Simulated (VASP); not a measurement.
Consider the following.

```yaml
crystal:
  lattice:
    - [1.98268, -3.43411, 0.00000]
    - [1.98268, 3.43411, 0.00000]
    - [0.00000, 0.00000, 5.41854]
  atoms:
    - { symbol: Mn, position: [0.00000, 0.00000, 0.50000], spin: 2.9 }
    - { symbol: Mn, position: [0.00000, 0.00000, 0.00000], spin: 2.9 }
    - { symbol: Sb, position: [0.33333, 0.66667, 0.25000], spin: -0.1 }
    - { symbol: Sb, position: [0.66667, 0.33333, 0.75000], spin: -0.1 }
```

Level of theory: PBE GGA with D3 dispersion (Becke-Johnson damping), VASP's PBE PAW potentials (set 64) (plane waves; VASP). Settings: 520 eV cut-off, 9×9×6 Γ-centred mesh, first-order Methfessel-Paxton smearing of 0.10 eV, potentials Mn_pv Sb.

Unless said otherwise, spin-orbit coupling is left out, though it shifts the bands of the heavy elements here.

Q: Estimate the cell moment, energy per atom (σ→0), pressure, band gap (on the k-mesh) with the smallest direct gap where there is one.

A: 
The band gap (on the k-mesh) is none (metal, semimetal or under 0.01 eV). The cell moment is 5.50 μB and the energy per atom (σ→0) is -7.011 eV/atom. The pressure is 2.18 GPa.

Q: Give the moment on each site (PAW-sphere projection).

A: 
```csv
site,moment (μB)
Mn1,2.79
Mn2,2.79
Sb3,-0.11
Sb4,-0.11
```

Total energies compare only between runs with the same potentials, cut-off and functional.

The compound is MnSb in the NiAs type structure. This cell is one point of a volume scan, at 0.97 of the reference volume.
